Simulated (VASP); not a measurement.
OSZICAR of a VASP run on YbB₂ (space group P6/mmm):

File OSZICAR:
```
       N       E                     dE             d eps       ncg     rms          rms(c)
DAV:   1    -0.475396201529E+01   -0.47540E+01   -0.70418E+03  2218   0.126E+03
DAV:   2    -0.495919631529E+02   -0.44838E+02   -0.42846E+02  2521   0.210E+02
DAV:   3    -0.509113965026E+02   -0.13194E+01   -0.13055E+01  2602   0.285E+01
DAV:   4    -0.509200632670E+02   -0.86668E-02   -0.86067E-02  2497   0.226E+00
DAV:   5    -0.509201236327E+02   -0.60366E-04   -0.60139E-04  2502   0.169E-01    0.208E+01
DAV:   6    -0.489382460823E+02    0.19819E+01   -0.21157E+00  2439   0.123E+01    0.146E+01
DAV:   7    -0.487480091035E+02    0.19024E+00   -0.52117E-01  2588   0.706E+00    0.322E+00
DAV:   8    -0.490906368297E+02   -0.34263E+00   -0.48522E-01  2225   0.734E+00    0.271E+00
DAV:   9    -0.489767279140E+02    0.11391E+00   -0.25399E-01  2420   0.436E+00    0.980E-01
DAV:  10    -0.489955980493E+02   -0.18870E-01   -0.15292E-02  2276   0.144E+00    0.392E-01
DAV:  11    -0.489959253357E+02   -0.32729E-03   -0.42306E-04  2503   0.203E-01    0.267E-01
DAV:  12    -0.489966524662E+02   -0.72713E-03   -0.10739E-03  2504   0.303E-01    0.544E-02
DAV:  13    -0.489961233050E+02    0.52916E-03   -0.27265E-04  2342   0.194E-01    0.490E-02
DAV:  14    -0.489961221546E+02    0.11503E-05   -0.19855E-05  2303   0.441E-02    0.273E-02
DAV:  15    -0.489960198983E+02    0.10226E-03   -0.39992E-05  2264   0.571E-02    0.214E-02
DAV:  16    -0.489960669841E+02   -0.47086E-04   -0.10535E-05  2198   0.345E-02    0.970E-04
DAV:  17    -0.489960674056E+02   -0.42147E-06   -0.18741E-07  2262   0.477E-03    0.104E-03
DAV:  18    -0.489960657810E+02    0.16246E-05   -0.62669E-08  1258   0.366E-03    0.553E-04
DAV:  19    -0.489960664314E+02   -0.65049E-06   -0.99038E-09  1144   0.125E-03    0.249E-04
DAV:  20    -0.489960666112E+02   -0.17972E-06   -0.10044E-09  1114   0.418E-04    0.462E-05
DAV:  21    -0.489960666361E+02   -0.24944E-07   -0.11978E-10  1105   0.125E-04
   1 F= -.48996067E+02 E0= -.48996067E+02  d E =0.000000E+00
       N       E                     dE             ncg
```

Problem. Which electronic solver shows in the log?

Solution. It is blocked Davidson (ALGO = Normal, or the opening steps of other solvers). The INCAR had ALGO = Normal.

Problem. Can the final energy be trusted as converged?

Solution. Self-consistency was reached. It stopped with EDIFF = 1E-7, NELM = 100 (r2SCAN+rVV10, plane waves, VASP's PBE PAW potentials (set 64)). The run gives a metal. The 4f electrons are frozen in the core of a potential for divalent Yb, so 4f levels, 4f magnetism and any trivalent character of Yb are missing.

The structure comes from a measured YbB2 entry (P6/mmm) of the Crystallography Open Database, whose conditions weren't checked. It was relaxed first, with the same divalent Yb, which stretched c from 3.73 to 4.02 Å, so the energy is converged for a cell well off the measured one.
